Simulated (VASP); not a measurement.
# Mg16SO15 (a cell with a defect) in VASP: single point with PBE

Aim: the single point of Mg16SO15 (a cell with a defect) with PBE.

Program: VASP 6.6.1. These are calculated values, not measurements. Logs are shortened: lines on timing, memory, paths and dates and some standing lists are left out, and cuts for length are marked.

## Step 1: The cell of the first run

The cell holds a defect, 32 atoms: a = 7.304 Å, b = 7.304 Å, c = 7.304 Å, α = 109.47°, β = 109.47°, γ = 109.47°.

## Step 2: Single point, PBE

Input file INCAR:

```
SYSTEM = Mg16SO15
ALGO = Normal
EDIFF = 1E-6
ENCUT = 520
GGA = PE
ISIF = 2
ISMEAR = 0
LASPH = .TRUE.
LCHARG = .FALSE.
LREAL = Auto
LWAVE = .FALSE.
NBANDS = 86
NELM = 60
PREC = Accurate
SIGMA = 0.01
```

Input file KPOINTS:

```
k-points
0
G
  2 2 2
  0 0 0
```

Input file POSCAR:

```
Mg16SO15
1.0
   -4.2170000000      4.2170000000      4.2170000000
    4.2170000000     -4.2170000000      4.2170000000
    4.2170000000      4.2170000000     -4.2170000000
Mg S O
16 1 15
Direct
    0.0000000000      0.0000000000      0.0000000000
    0.2318341769      0.2318341769      0.5000000000
    0.5000000000      0.5000000000      0.0000000000
    0.7681658231      0.7681658231      0.5000000000
    0.2318341769      0.5000000000      0.2318341769
    0.5000000000      0.7681658231      0.7681658231
    0.7500000000      0.0000000000      0.2500000000
    0.0000000000      0.2500000000      0.7500000000
    0.5000000000      0.0000000000      0.5000000000
    0.7500000000      0.2500000000      0.0000000000
    0.0000000000      0.5000000000      0.5000000000
    0.2500000000      0.7500000000      0.0000000000
    0.7681658231      0.5000000000      0.7681658231
    0.0000000000      0.7500000000      0.2500000000
    0.2500000000      0.0000000000      0.7500000000
    0.5000000000      0.2318341769      0.2318341769
    0.5000000000      0.5000000000      0.5000000000
    0.7539219888      0.7539219888      0.0078439776
    0.0000000000      0.0000000000      0.5000000000
    0.2460780112      0.2460780112     -0.0078439776
    0.7539219888      0.0078439776      0.7539219888
   -0.0078439776      0.2460780112      0.2460780112
    0.2460780112      0.5000000000      0.7539219888
    0.5000000000      0.7539219888      0.2460780112
    0.0000000000      0.5000000000      0.0000000000
    0.2460780112      0.7539219888      0.5000000000
    0.5000000000      0.0000000000      0.0000000000
    0.7539219888      0.2460780112      0.5000000000
    0.2460780112     -0.0078439776      0.2460780112
    0.5000000000      0.2460780112      0.7539219888
    0.7539219888      0.5000000000      0.2460780112
    0.0078439776      0.7539219888      0.7539219888
```

Potentials or basis: VASP PAW PBE potentials, release 64 (Mg, S, O).

Launch:

```sh
> cat potpaw_PBE.64/Mg/POTCAR potpaw_PBE.64/S/POTCAR potpaw_PBE.64/O/POTCAR > POTCAR
> mpirun -np 1 vasp_std > vasp.out
```

OUTCAR:

```text
SYSTEM = Mg16SO15
   EDIFF = 1E-6
   ENCUT = 520
   GGA = PE
   ISIF = 2
   ISMEAR = 0
   LASPH = .TRUE.
   LREAL = Auto
   NELM = 60
   PREC = Accurate

 ion  position               nearest neighbor table
   1  0.000  0.000  0.000-  18 2.11  20 2.11  21 2.11  22 2.11  29 2.11  32 2.11   7 2.98   8 2.98
                            10 2.98  12 2.98  14 2.98  15 2.98   2 2.99   5 2.99  16 2.99   4 2.99
   2  0.232  0.232  0.500-  19 1.96  22 2.14  29 2.14  23 2.14  30 2.14  17 2.26   8 2.88  15 2.88
                            14 2.88   7 2.88  11 2.99   3 2.99   9 2.99   1 2.99  16 3.20   6 3.20
   3  0.500  0.500  0.000-  23 2.11  24 2.11  30 2.11  31 2.11  18 2.11  20 2.11  10 2.98  12 2.98
                             7 2.98  14 2.98  15 2.98   8 2.98   4 2.99  16 2.99   5 2.99   2 2.99
   4  0.768  0.768  0.500-  19 1.96  21 2.14  32 2.14  31 2.14  24 2.14  17 2.26   7 2.88  14 2.88
                             8 2.88  15 2.88  11 2.99   1 2.99   9 2.99   3 2.99  13 3.20   6 3.20
   5  0.232  0.500  0.232-  25 1.96  22 2.14  20 2.14  26 2.14  24 2.14  17 2.26  12 2.88  10 2.88
                             8 2.88  14 2.88  11 2.99   9 2.99   3 2.99   1 2.99  16 3.20   6 3.20
   6  0.500  0.768  0.768-  27 1.96  21 2.14  18 2.14  26 2.14  23 2.14  17 2.26  12 2.88  10 2.88
                             7 2.88  15 2.88   3 2.99   1 2.99   9 2.99  11 2.99   4 3.20   5 3.20
   7  0.750  0.000  0.250-  24 2.08  28 2.08  18 2.08  22 2.08  27 2.11  19 2.11   4 2.88   2 2.88
                             6 2.88  16 2.88   9 2.98  10 2.98  14 2.98   1 2.98   8 2.98  11 2.98
   8  0.000  0.250  0.750-  23 2.08  28 2.08  20 2.08  21 2.08  25 2.11  19 2.11   2 2.88   4 2.88
                             5 2.88  13 2.88   1 2.98  15 2.98  10 2.98  11 2.98   7 2.98  12 2.98
   9  0.500  0.000  0.500-  26 2.11  28 2.11  24 2.11  30 2.11  29 2.11  21 2.11   7 2.98  10 2.98
[... 17 lines left out ...]
  19  0.000  0.000  0.500-   2 1.96   4 1.96   7 2.11   8 2.11  14 2.11  15 2.11
  20  0.246  0.246  0.992-   8 2.08  15 2.08   1 2.11   3 2.11   5 2.14  16 2.14
  21  0.754  0.008  0.754-  10 2.08   8 2.08   1 2.11   9 2.11   6 2.14   4 2.14
  22  0.992  0.246  0.246-  10 2.08   7 2.08   1 2.11  11 2.11   5 2.14   2 2.14
[... 8 lines left out ...]
  31  0.754  0.500  0.246-  10 2.08  14 2.08  11 2.11   3 2.11   4 2.14  16 2.14
  32  0.008  0.754  0.754-  12 2.08  15 2.08   1 2.11  11 2.11  13 2.14   4 2.14

  LATTYP: Found a body centered cubic cell.
 ALAT       =     8.4340000000

  Lattice vectors:

 A1 = (  -4.2170000000,   4.2170000000,   4.2170000000)
 A2 = (   4.2170000000,  -4.2170000000,   4.2170000000)
 A3 = (   4.2170000000,   4.2170000000,  -4.2170000000)

Analysis of symmetry for initial positions (statically):
=====================================================================
 Subroutine PRICEL returns:
 Original cell was already a primitive cell.

 Routine SETGRP: Setting up the symmetry group for a
 body centered cubic supercell.

 Subroutine GETGRP returns: Found 48 space group operations
 (whereof 12 operations were pure point group operations)
 out of a pool of 48 trial point group operations.

The static configuration has the point symmetry D_3d.
 The point group associated with its full space group is O_h .

Analysis of symmetry for dynamics (positions and initial velocities):
=====================================================================
 Subroutine PRICEL returns:
 Original cell was already a primitive cell.

 Routine SETGRP: Setting up the symmetry group for a
 body centered cubic supercell.

 Subroutine GETGRP returns: Found 48 space group operations
 (whereof 12 operations were pure point group operations)
 out of a pool of 48 trial point group operations.

The dynamic configuration has the point symmetry D_3d.
 The point group associated with its full space group is O_h .

 Subroutine INISYM returns: Found 48 space group operations
 (whereof 12 operations are pure point group operations),
 and found     1 'primitive' translations

----------------------------------------------------------------------------------------

                                     Primitive cell

  volume of cell :     299.9651

  direct lattice vectors                    reciprocal lattice vectors
    -4.217000000  4.217000000  4.217000000     0.000000000  0.118567702  0.118567702
     4.217000000 -4.217000000  4.217000000     0.118567702  0.000000000  0.118567702
     4.217000000  4.217000000 -4.217000000     0.118567702  0.118567702  0.000000000

  length of vectors
     7.304058256  7.304058256  7.304058256     0.167680052  0.167680052  0.167680052

  position of ions in fractional coordinates (direct lattice)
     0.000000000  0.000000000  0.000000000
     0.231834177  0.231834177  0.500000000
     0.500000000  0.500000000  0.000000000
     0.768165823  0.768165823  0.500000000
     0.231834177  0.500000000  0.231834177
     0.500000000  0.768165823  0.768165823
[... 24 lines left out ...]
     0.753921989  0.500000000  0.246078011
     0.007843978  0.753921989  0.753921989

  ion indices of the primitive-cell ions
   primitive index   ion index
                 1           1
                 2           2
                 3           3
                 4           4
                 5           5
                 6           6
[... 24 lines left out ...]
                31          31
                32          32

----------------------------------------------------------------------------------------

 KPOINTS: k-points

Automatic generation of k-mesh.
 Grid dimensions read from file:
 generate k-points for:    2    2    2

 Generating k-lattice:

  Cartesian coordinates                     Fractional coordinates (reciprocal lattice)
     0.000000000  0.059283851  0.059283851     0.500000000  0.000000000  0.000000000
     0.059283851  0.000000000  0.059283851     0.000000000  0.500000000  0.000000000
     0.059283851  0.059283851  0.000000000     0.000000000  0.000000000  0.500000000

  Length of vectors
     0.083840026  0.083840026  0.083840026

  Shift w.r.t. Gamma in fractional coordinates (k-lattice)
     0.000000000  0.000000000  0.000000000

 Subroutine IBZKPT returns following result:
 ===========================================

 Found      3 irreducible k-points:

 Following reciprocal coordinates:
            Coordinates               Weight
  0.000000  0.000000  0.000000      1.000000
  0.500000  0.000000  0.000000      6.000000
  0.500000  0.500000  0.500000      1.000000
   k-points           NKPTS =      3   k-points in BZ     NKDIM =      3   number of bands    NBANDS=     86
   number of dos      NEDOS =    301   number of ions     NIONS =     32
   total plane-waves  NPLWV = 157464
   dimension x,y,z NGX =    54 NGY =   54 NGZ =   54
   dimension x,y,z NGXF=   108 NGYF=  108 NGZF=  108
   ions per type =              16   1  15
   NGX,Y,Z   is equivalent  to a cutoff of  12.29, 12.29, 12.29 a.u.
   NGXF,Y,Z  is equivalent  to a cutoff of  24.58, 24.58, 24.58 a.u.
 SYSTEM =  Mg16SO15
   PREC   = accura    normal or accurate (medium, high low for compatibility)
   ISTART =      0    job   : 0-new  1-cont  2-samecut
   ICHARG =      2    charge: 1-file 2-atom 10-const
   ISPIN  =      1    spin polarized calculation?
   LNONCOLLINEAR =      F non collinear calculations
   LSORBIT =      F    spin-orbit coupling
   LASPH  =      T    aspherical Exc in radial PAW
   ENCUT  =  520.0 eV  38.22 Ry    6.18 a.u.  13.58 13.58 13.58*2*pi/ulx,y,z
   NELM   =     60;   NELMIN=  2; NELMDL= -5     # of ELM steps
   EDIFF  = 0.1E-05   stopping-criterion for ELM
   LREAL  =      T    real-space projection
   EDIFFG = 0.1E-04   stopping-criterion for IOM
   NSW    =      0    number of steps for IOM
   IBRION =     -1    ionic relax: 0-MD 1-quasi-New 2-CG
   NFREE  =      0    steps in history (QN), initial steepest desc. (CG)
   ISIF   =      2    stress and relaxation
   ISYM   =      2    0-nonsym 1-usesym 2-fastsym
   POTIM  = 0.5000    time-step for ionic-motion
   TEBEG  =    0.0;   TEEND  =   0.0 temperature during run
   PSTRESS=    0.0 pullay stress
   NELECT =     128.0000    total number of electrons
   NUPDOWN=      -1.0000    fix difference up-down
   EMIN   =  10.00;   EMAX   =-10.00  energy-range for DOS
   EFERMI =   0.00;   METHOD = LEGACY
   ISMEAR =     0;   SIGMA  =   0.01  broadening in eV -4-tet -1-fermi 0-gaus
   EFERMI_NEDOS =   21; number of points for ismear=-14 and -15
   IALGO  =     38    algorithm
   IMIX   =      4    mixing-type and parameters
     AMIX     =   0.40;   BMIX     =  1.00
     AMIX_MAG =   1.60;   BMIX_MAG =  1.00
  volume/ion in A,a.u.               =       9.37        63.26
  Fermi-wavevector in a.u.,A,eV,Ry     =   1.232503  2.329092 20.668107  1.519063
  Thomas-Fermi vector in A             =   2.367270
   LORBIT       =      0    0 simple, 1 ext, 2 COOP (PROOUT), +10 PAW based schemes
   GGA     = PE    functional components
   LHFCALC =     F    Hartree Fock is set to
   AEXX    =    0.0000 exact exchange contribution
   IVDW    =     0    specifies the selected vdW correction
   LEPSILON=     F    determine dielectric tensor
   LRPA    =     F    only Hartree local field effects (RPA)
 non-spin polarized calculation
 Gauss-broadening in eV      SIGMA  =   0.01
  energy-cutoff  :      520.00
  volume of cell :      299.97
 maximum number of plane-waves:      8128
   NGX = 27   NGY = 27   NGZ = 27

 number of electron     128.0000000 magnetization

 Free energy of the ion-electron system (eV)
  ---------------------------------------------------
  ext. energy  EPLUGINS =         0.00000000
  ---------------------------------------------------
  free energy    TOTEN  =      -183.97599535 eV

  energy without entropy =     -183.97599535  energy(sigma->0) =     -183.97599535

 E-fermi :   3.9740     XC(G=0): -11.1689

 val. band max:        3.9290758852   @ k =   0.0000   0.0000   0.0000
 cond. band min:       8.5730997844   @ k =   0.0000   0.0000   0.0000
 fundamental gap:      4.6440238992
 Fermi energy:         3.9739559587

 k-point     1 :       0.0000    0.0000    0.0000
  band No.  band energies     occupation
      1     -13.8142      2.00000
      2     -13.0702      2.00000
      3     -13.0702      2.00000
      4     -12.6078      2.00000
      5     -12.4940      2.00000
      6     -12.4940      2.00000
[... 68 lines left out ...]
     75      13.0062      0.00000
     76      13.0130      0.00000

 k-point     2 :       0.5000    0.0000    0.0000
  band No.  band energies     occupation
      1     -13.5143      2.00000
      2     -13.3897      2.00000
      3     -13.1293      2.00000
      4     -12.7594      2.00000
      5     -12.6824      2.00000
      6     -12.6295      2.00000
[... 68 lines left out ...]
     75      13.1591      0.00000
     76      13.2820      0.00000

 k-point     3 :       0.5000    0.5000    0.5000
  band No.  band energies     occupation
      1     -13.3422      2.00000
      2     -13.3422      2.00000
      3     -13.0888      2.00000
      4     -12.9130      2.00000
      5     -12.9130      2.00000
      6     -12.9130      2.00000
[... 68 lines left out ...]
     75      13.4745      0.00000
     76      13.4818      0.00000
 [bands above 76 left out]

------------------------ aborting loop because EDIFF is reached ----------------------------------------

  FORCE on cell =-STRESS in cart. coord.  units (eV):
  Direction    XX          YY          ZZ          XY          YZ          ZX
  --------------------------------------------------------------------------------------
  -------------------------------------------------------------------------------------
  Total       23.6006997     23.6006997     23.6006997     -0.0000000      0.0000000     -0.0000000
  in kB      126.0563325    126.0563325    126.0563325     -0.0000000      0.0000000     -0.0000000
  external PRESSURE =     126.0563325 kB  Pullay stress =       0.0000000 kB

 VOLUME and BASIS-vectors are now :
 -----------------------------------------------------------------------------
  energy-cutoff  :      520.00
  volume of cell :      299.97
      direct lattice vectors                 reciprocal lattice vectors
    -4.217000000  4.217000000  4.217000000     0.000000000  0.118567702  0.118567702
     4.217000000 -4.217000000  4.217000000     0.118567702  0.000000000  0.118567702
     4.217000000  4.217000000 -4.217000000     0.118567702  0.118567702  0.000000000

 POSITION                                       TOTAL-FORCE (eV/Angst)
 -----------------------------------------------------------------------------------
      0.00000      0.00000      0.00000        -0.000000      0.000000      0.000000
      2.10850      2.10850     -0.15321        -0.000000      0.000000     -0.003292
      0.00000      0.00000      4.21700        -0.000000      0.000000      0.000000
      2.10850      2.10850      4.37021        -0.000000      0.000000      0.003292
      2.10850     -0.15321      2.10850        -0.000000     -0.003292      0.000000
      4.37021      2.10850      2.10850         0.003292      0.000000      0.000000
[... 24 lines left out ...]
     -0.03308      2.10850      4.25008         0.002849      0.000000     -0.002849
      6.32550      0.03308      0.03308         0.000000     -0.002849     -0.002849
 -----------------------------------------------------------------------------------
    total drift:                                0.000000      0.000000     -0.000000

  FREE ENERGIE OF THE ION-ELECTRON SYSTEM (eV)
  ---------------------------------------------------
  free  energy   TOTEN  =      -183.9759953472 eV

  energy  without entropy=     -183.9759953472  energy(sigma->0) =     -183.97599535
```

Run time: 3.2 min. Hardware: 1 thread of Intel Xeon Platinum 8259CL at 2.50GHz (Skylake/Cascade Lake), shared host; peak memory 0.4 GiB.

What came out:

| Property | Result |
| --- | --- |
| Free energy | -183.9760 eV |
| Pressure | 12.6 GPa |
| Largest force | 0.004 eV/Å |
| Band gap on the k mesh | 4.64 eV |

Forces on the atoms (eV/Å):
```
Mg   0.000  0.000  0.000
Mg   0.000  0.000 -0.003
Mg   0.000  0.000  0.000
Mg   0.000  0.000  0.003
Mg   0.000 -0.003  0.000
Mg   0.003  0.000  0.000
Mg   0.000  0.000  0.000
Mg   0.000  0.000  0.000
Mg   0.000  0.000  0.000
Mg   0.000  0.000  0.000
Mg   0.000  0.000  0.000
Mg   0.000  0.000  0.000
Mg   0.000  0.003  0.000
Mg   0.000  0.000  0.000
Mg   0.000  0.000  0.000
Mg  -0.003  0.000  0.000
S    0.000  0.000  0.000
O   -0.003 -0.003  0.000
O    0.000  0.000  0.000
O    0.003  0.003  0.000
O   -0.003  0.000 -0.003
O    0.000  0.003  0.003
O   -0.003  0.000  0.003
O    0.000  0.003 -0.003
O    0.000  0.000  0.000
O   -0.003  0.003  0.000
O    0.000  0.000  0.000
O    0.003 -0.003  0.000
O    0.003  0.000  0.003
O    0.000 -0.003  0.003
O    0.003  0.000 -0.003
O    0.000 -0.003 -0.003
```

Caveat: the k points lie up to 0.53 Å⁻¹ apart.
